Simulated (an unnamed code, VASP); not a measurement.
# Te2Mo in two plane-wave programs

Aim: how closely do two programs agree when they are given the same cell, functional and k mesh? The structure shown is the start of the unnamed-code relaxation below; VASP solves that cell, so the two are compared at the walk's first step.

Calculated with the unnamed code; plane waves, with VASP 6.6.1 beside it; PBEsol with D3(BJ).

## 1. Starting point

The cell holds 12 atoms: 4 Mo and 8 Te. Cell: a = 3.520 Å, b = 3.520 Å, c = 72.880 Å, α = 90.0°, β = 90.0°, γ = 120.0°. Vacuum lies along c. The height across the vacuum is the one that the program set for its solve, not the one typed.

As a file:

```cif
data_structure
_symmetry_space_group_name_H-M 'P 1'
_symmetry_Int_Tables_number 1
_cell_length_a 3.5200
_cell_length_b 3.5200
_cell_length_c 72.8800
_cell_angle_alpha 90.000
_cell_angle_beta 90.000
_cell_angle_gamma 120.000
_cell_volume 782.03
loop_
_atom_site_label
_atom_site_type_symbol
_atom_site_fract_x
_atom_site_fract_y
_atom_site_fract_z
_atom_site_occupancy
Mo1 Mo 0.33333 0.66667 0.13447 1
Mo2 Mo 0.66667 0.33333 0.23024 1
Mo3 Mo 0.33333 0.66667 0.32602 1
Mo4 Mo 0.66667 0.33333 0.42179 1
Te5 Te 0.66667 0.33333 0.10977 1
Te6 Te 0.66667 0.33333 0.15917 1
Te7 Te 0.33333 0.66667 0.20554 1
Te8 Te 0.33333 0.66667 0.25494 1
Te9 Te 0.66667 0.33333 0.30132 1
Te10 Te 0.66667 0.33333 0.35071 1
Te11 Te 0.33333 0.66667 0.39709 1
Te12 Te 0.33333 0.66667 0.44649 1
```

## 2. The unnamed code: relaxation, PBEsol with D3(BJ)

The unnamed code runs on its PAW soft_1 files.

The two programs are compared at the cell with which this relaxation starts, whose forces are those of its first step.

The input, input.yaml:

```yaml
crystal:
  lattice:
    - [3.52, 0.0, 0.0]
    - [-1.76, 3.04841, 0.0]
    - [0.0, 0.0, 40.54]
  atoms:
    - { symbol: Mo, position: [0.333333, 0.666667, 0.241737] }
    - { symbol: Te, position: [0.666667, 0.333333, 0.197336] }
    - { symbol: Te, position: [0.666667, 0.333333, 0.286137] }
    - { symbol: Mo, position: [0.666667, 0.333333, 0.413912] }
    - { symbol: Te, position: [0.333333, 0.666667, 0.369512] }
    - { symbol: Te, position: [0.333333, 0.666667, 0.458313] }
    - { symbol: Mo, position: [0.333333, 0.666667, 0.586088] }
    - { symbol: Te, position: [0.666667, 0.333333, 0.541687] }
    - { symbol: Te, position: [0.666667, 0.333333, 0.630488] }
    - { symbol: Mo, position: [0.666667, 0.333333, 0.758263] }
    - { symbol: Te, position: [0.333333, 0.666667, 0.713863] }
    - { symbol: Te, position: [0.333333, 0.666667, 0.802664] }
  periodic: [true, true, false]
kpoints:
  mp_grid: { grid: [9, 9, 1] }
hamiltonian:
  xc: pbesol
  dispersion: d3bj
  pseudopotentials: { kind: paw, paw: { folder: soft_1 }, xc_functional: pbe }
scf:
  occupations: { method: gaussian, width: 0.02 }
output:
  forces: true
  stress: true
  eigenvalues: true
relax:
  adjacent_minimum: "off"
  f_tol: 0.004
  max_steps: 80
  cell: { stress_2d_tol: 0.01 }
```

Launch:

```sh
dft run input.yaml --threads 8 --pin off --max-ram 20480MiB --backend cpu --events-out ev --progress --plain --runs-dir out
```

Numbers of over 12 decimals in the logs are rounded to 6 here.

Log:

```text
Warning: crystal.periodic: the lattice vector that does not repeat stood 0.000° off the slab's normal, 40.540 Å along it as the deck builds it. The run solves the slab on a vector along the normal, 72.880 Å long, with every atom where it was (on the deck's vector they left 16.00 Å outside them, and the widest stretch free of ions among them is 3.38 Å). A fractional position that the run reports is one of the run's ce [...]
[...]
basis re-selected at this cell: Δ(F+E_penalty+E_count) = +3.134e-3 eV, ΔP = -0.007 N/m vs the last step (what re-selecting the basis moved, of the pressure what is left beyond the Pulay correction that the steps carried, after the strain that the cell walked since its last selection, with what the two solves' SCF thresholds leave and, on support functions, any second-order correction that the steps lacked; it is no m [...]
SCF converged after 11 iterations
Free energy (F): -74812.135936 eV
Harris-Foulkes:  -74812.135936 eV  (|F-HF|=1.40e-9)
Internal energy: -74812.135936 eV  (E = F + TS)
E sigma→0 (E₀):  -74812.135936 eV
Fermi energy:    -4.279665 eV
--- Per-component energies (eV) ---
  E_band       = -5453.422418
  E_kinetic    = 3088.778103
  E_local      = -2838553.189723  (includes V_loc(G=0)·N_el)
  E_nonlocal   = 1158.034761
  E_hartree    = 1417190.363169
  E_xc         = -1680.595456
  E_vxc        = -1702.338949  (∫ρ·V_xc dr)
  E_paw        = -49373.993698  (= ΣΔE_a)
  E_vpaw       = -3825.433624  (= ΣTr[D̂ρ^β])
  E_aug_tail   = 0.000883  (compensation charges beyond the density's cutoff)
  E_ewald      = 1393360.783113
  E_disp       = -6.152778  (pairwise vdW)
  E_core_change = 3.835690  (= ΣΔE_core)
  E_smearing   = -0.000000  (= −TS)
  E_closure    = -0.000000  (closes the sum)
  Σ components = -74812.135936   (vs F -74812.135936, Δ=0.00e0)
--- Forces (eV/Å), atoms counted from 1 ---
  atom   1  Mo     0.00000000    -0.00000000     0.00134753
  atom   2  Te     0.00000000     0.00000000    -0.00004005
  atom   3  Te     0.00000000     0.00000000     0.00033599
  atom   4  Mo     0.00000000     0.00000000    -0.00296826
  atom   5  Te    -0.00000000    -0.00000000    -0.00007124
  atom   6  Te     0.00000000    -0.00000000    -0.00246852
  atom   7  Mo     0.00000000    -0.00000000     0.00296826
  atom   8  Te     0.00000000     0.00000000     0.00246852
  atom   9  Te    -0.00000000     0.00000000     0.00007124
  atom  10  Mo     0.00000000     0.00000000    -0.00134753
  atom  11  Te     0.00000000    -0.00000000    -0.00033599
  atom  12  Te     0.00000000    -0.00000000     0.00004005
  max |Σ_I F_I| component: 4.63e-18 eV/Å
--- 2D stress c σ (N/m, compression-positive) ---
       -0.006734       0.000000       0.000000
        0.000000      -0.006734      -0.000000
        0.000000      -0.000000      -0.000000
  P = ½ c Tr σ = -0.0067 N/m
--- Band table (eV; the first three rows and the last of 12) ---
  k-point 0: bands = ["-65.3752", "-65.3752", "-65.3740", "-65.3740", "-41.4027", "-41.4027", "-41.4021", "-41.4021", "-41.3899", "-41.3899", "-41.3893", "-41.3893", "-41.3835", "-41.3835", "-41.3835", "-41.3835", "-41.3569", "-41.3569", "-41.3569", "-41.3569", "-41.3389", "-41.3389", "-41.3366", "-41.3366", "-41.3281", "-41.3281", "-41.3252", "-41.3252", "-41.3223", "-41.3212", "-41.3186", "-41.3186", "-41.3186", "- [...]
  k-point 1: bands = ["-65.3737", "-65.3737", "-65.3724", "-65.3724", "-41.4015", "-41.4009", "-41.3992", "-41.3986", "-41.3924", "-41.3917", "-41.3866", "-41.3861", "-41.3835", "-41.3835", "-41.3800", "-41.3800", "-41.3581", "-41.3581", "-41.3536", "-41.3536", "-41.3400", "-41.3398", "-41.3381", "-41.3376", "-41.3323", "-41.3294", "-41.3286", "-41.3255", "-41.3219", "-41.3219", "-41.3195", "-41.3193", "-41.3193", "- [...]
  k-point 2: bands = ["-65.3698", "-65.3698", "-65.3686", "-65.3686", "-41.4002", "-41.4000", "-41.3981", "-41.3969", "-41.3906", "-41.3901", "-41.3850", "-41.3850", "-41.3783", "-41.3778", "-41.3715", "-41.3715", "-41.3608", "-41.3608", "-41.3454", "-41.3454", "-41.3424", "-41.3419", "-41.3417", "-41.3413", "-41.3399", "-41.3378", "-41.3296", "-41.3271", "-41.3270", "-41.3262", "-41.3208", "-41.3207", "-41.3159", "- [...]
  k-point 11: bands = ["-65.3605", "-65.3605", "-65.3593", "-65.3593", "-41.4118", "-41.4118", "-41.3883", "-41.3883", "-41.3844", "-41.3829", "-41.3740", "-41.3740", "-41.3737", "-41.3730", "-41.3645", "-41.3645", "-41.3596", "-41.3573", "-41.3463", "-41.3463", "-41.3459", "-41.3459", "-41.3435", "-41.3433", "-41.3366", "-41.3339", "-41.3339", "-41.3339", "-41.3322", "-41.3310", "-41.3260", "-41.3260", "-41.3112", " [...]
  ° read free of the cell's end (the report's vacuum.weakly_bound_levels)
--- Relaxed structure (7 steps of the walk, 7 accepted, 1 SCFs on fresh bases) ---
  F+E_penalty+E_count = -74812.13593577 eV   max|allowed force component| = 2.968e-3 eV/Å   (the final SCF, on the basis selected at the relaxed cell)
  cell:  # Å, volume = 745.4143 Å³
    - [3.436603, 0, 0]
    - [-1.718302, 2.976186, 0]
    - [0, 0, 72.87999424]
  atoms:
    - { symbol: Mo, position: [0.333333, 0.666667, 0.140892] }
    - { symbol: Te, position: [0.666667, 0.333333, 0.115988] }
    - { symbol: Te, position: [0.666667, 0.333333, 0.165853] }
    - { symbol: Mo, position: [0.666667, 0.333333, 0.232421] }
    - { symbol: Te, position: [0.333333, 0.666667, 0.207521] }
    - { symbol: Te, position: [0.333333, 0.666667, 0.257322] }
    - { symbol: Mo, position: [0.333333, 0.666667, 0.323836] }
    - { symbol: Te, position: [0.666667, 0.333333, 0.298935] }
    - { symbol: Te, position: [0.666667, 0.333333, 0.348736] }
    - { symbol: Mo, position: [0.666667, 0.333333, 0.415365] }
    - { symbol: Te, position: [0.333333, 0.666667, 0.390404] }
    - { symbol: Te, position: [0.333333, 0.666667, 0.440269] }
```

Run time: 2.1 min. Hardware: 8 threads of Arm Neoverse V1, shared host; peak memory 3.3 GiB.

## 3. VASP: single point, PBEsol with D3(BJ), start cell

The same cell, functional, mesh and smearing now go to VASP, with its own data sets.

Lines of VASP's logs that name or quote its potential files are left out.

The input, INCAR:

```
SYSTEM = Te2Mo
PREC = Accurate
ENCUT = 400
EDIFF = 1E-06
NELM = 120
ISMEAR = 0
SIGMA = 0.02
LREAL = .FALSE.
ALGO = Normal
GGA = PS
IVDW = 12
NBANDS = 64
LASPH = .TRUE.
LORBIT = 11
LWAVE = .FALSE.
LCHARG = .FALSE.
ISIF = 2
LDIPOL = .TRUE.
IDIPOL = 3
DIPOL = 0.5 0.5 0.278
LVHAR = .TRUE.
GGA_COMPAT = .FALSE.
EFERMI = MIDGAP
NELMDL = -8
KPAR = 2
```

The input, POSCAR:

```
Te2Mo
1.0
    3.5200000000      0.0000000000      0.0000000000
   -1.7600000000      3.0484100000      0.0000000000
    0.0000000000      0.0000000000     72.8799940000
Mo Te
4 8
Direct
    0.3333332787      0.6666665573      0.1344678761
    0.6666667213      0.3333334427      0.2302414021
    0.3333332787      0.6666665573      0.3260155043
    0.6666667213      0.3333334427      0.4217890303
    0.6666667213      0.3333334427      0.1097695068
    0.6666667213      0.3333334427      0.1591656827
    0.3333332787      0.6666665573      0.2055435954
    0.3333332787      0.6666665573      0.2549397713
    0.6666667213      0.3333334427      0.3013171351
    0.6666667213      0.3333334427      0.3507133110
    0.3333332787      0.6666665573      0.3970912237
    0.3333332787      0.6666665573      0.4464873995
```

The input, KPOINTS:

```
Automatic mesh
0
Gamma
9 9 1
0 0 0
```

The projector-augmented-wave data sets are Mo_sv and Te (PBE family, release 64).

Launch:

```sh
mpirun -np 2 vasp_std
```

Log:

```text
[banner, memory and clock lines left out]
running    2 mpi-ranks, on    1 nodes
 distrk:  each k-point on    1 cores,    2 groups
 distr:  one band on    1 cores,    1 groups

 POSCAR found type information on POSCAR MoTe
 POSCAR found :  2 types and      12 ions
|                                                                             |
|               ----> ADVICE to this user running VASP <----                  |
|                                                                             |
|     You enforced a specific xc type in the INCAR file but a different       |
|     [... a line on the potential file left out ...]
|     I HOPE YOU KNOW WHAT YOU ARE DOING!                                     |
|                                                                             |

 LDA part: xc-table for (Slater+PW92), standard interpolation
|                                                                             |
|           W    W    AA    RRRRR   N    N  II  N    N   GGGG   !!!           |
|           W    W   A  A   R    R  NN   N  II  NN   N  G    G  !!!           |
|           W    W  A    A  R    R  N N  N  II  N N  N  G       !!!           |
|           W WW W  AAAAAA  RRRRR   N  N N  II  N  N N  G  GGG   !            |
|           WW  WW  A    A  R   R   N   NN  II  N   NN  G    G                |
|           W    W  A    A  R    R  N    N  II  N    N   GGGG   !!!           |
|                                                                             |
|     One of the lattice vectors is very long (>50 A), but AMIN is rather     |
|     large. This can spoil convergence since charge sloshing might occur     |
|     along the long lattice vector. If problems with convergence are         |
|     observed, try to decrease AMIN to a smaller value (e.g. 0.01).          |
|     Note: This warning only applies if the self-consistency cycle is        |
|     used.                                                                   |
|                                                                             |

 POSCAR, INCAR and KPOINTS ok, starting setup
 FFT: planning ... GRIDC
 FFT: planning ... GRID_SOFT
 FFT: planning ... GRID
 WAVECAR not read
 entering main loop
       N       E                     dE             d eps       ncg     rms          rms(c)
DAV:   1     0.723890771069E+03    0.72389E+03   -0.44790E+04  1952   0.104E+03
DAV:   2    -0.181662229420E+02   -0.74206E+03   -0.72445E+03  1944   0.265E+02
DAV:   3    -0.789096857482E+02   -0.60743E+02   -0.59479E+02  1864   0.664E+01
DAV:   4    -0.816082424275E+02   -0.26986E+01   -0.26654E+01  2136   0.132E+01
DAV:   5    -0.816849065952E+02   -0.76664E-01   -0.76415E-01  2128   0.239E+00
DAV:   6    -0.816868384286E+02   -0.19318E-02   -0.19296E-02  2184   0.355E-01
DAV:   7    -0.816868976730E+02   -0.59244E-04   -0.59206E-04  2120   0.642E-02
DAV:   8    -0.816869001212E+02   -0.24483E-05   -0.24464E-05  1928   0.109E-02    0.322E+01
DAV:   9    -0.798313890934E+02    0.18555E+01   -0.17135E+01  1688   0.152E+01    0.128E+01
DAV:  10    -0.798109171586E+02    0.20472E-01   -0.16192E+01  1672   0.129E+01    0.976E+00
DAV:  11    -0.787138420301E+02    0.10971E+01   -0.34548E+00  1704   0.644E+00    0.483E+00
DAV:  12    -0.787341292237E+02   -0.20287E-01   -0.10652E+00  1896   0.322E+00    0.247E+00
DAV:  13    -0.786851395208E+02    0.48990E-01   -0.21744E-01  1760   0.172E+00    0.623E-01
DAV:  14    -0.786865828776E+02   -0.14434E-02   -0.15350E-02  1912   0.404E-01    0.469E-01
[...]
DAV:  25    -0.786865640639E+02   -0.39021E-04   -0.28496E-06  1312   0.583E-03    0.712E-03
DAV:  26    -0.786865843195E+02   -0.20256E-04   -0.18590E-06  1232   0.384E-03    0.523E-03
DAV:  27    -0.786865973189E+02   -0.12999E-04   -0.37071E-07  1096   0.151E-03    0.582E-03
DAV:  28    -0.786866048970E+02   -0.75780E-05   -0.97321E-08  1024   0.811E-04    0.342E-03
DAV:  29    -0.786866097486E+02   -0.48517E-05   -0.12024E-07  1024   0.107E-03    0.858E-04
DAV:  30    -0.786866117671E+02   -0.20185E-05   -0.37044E-08   912   0.722E-04    0.618E-04
DAV:  31    -0.786866127985E+02   -0.10315E-05   -0.12475E-09   888   0.345E-04    0.630E-04
DAV:  32    -0.786866132623E+02   -0.46377E-06    0.93213E-09   904   0.206E-04
   1 F= -.84318092E+02 E0= -.84318092E+02  d E =0.000000E+00
```

Hardware: 2 MPI ranks of AMD EPYC 7R43 (Zen 3), shared host.

(Part 1 of 2 ends here.)

[Lines on the potential files, build, host, timing and source positions are cut from VASP's logs without a mark.]

[Logs are printed without paths, hosts, clocks, repeated set-up lines and the standing remarks that a program may print on its own settings, such as how far it seeks lower states.]

[Hosts, paths, dates, database ids (printed as entryN), source tags and the programs' standing remarks are cut or masked in the printed files.]

[VASP runs that did not converge can be left out without a line of their own.]
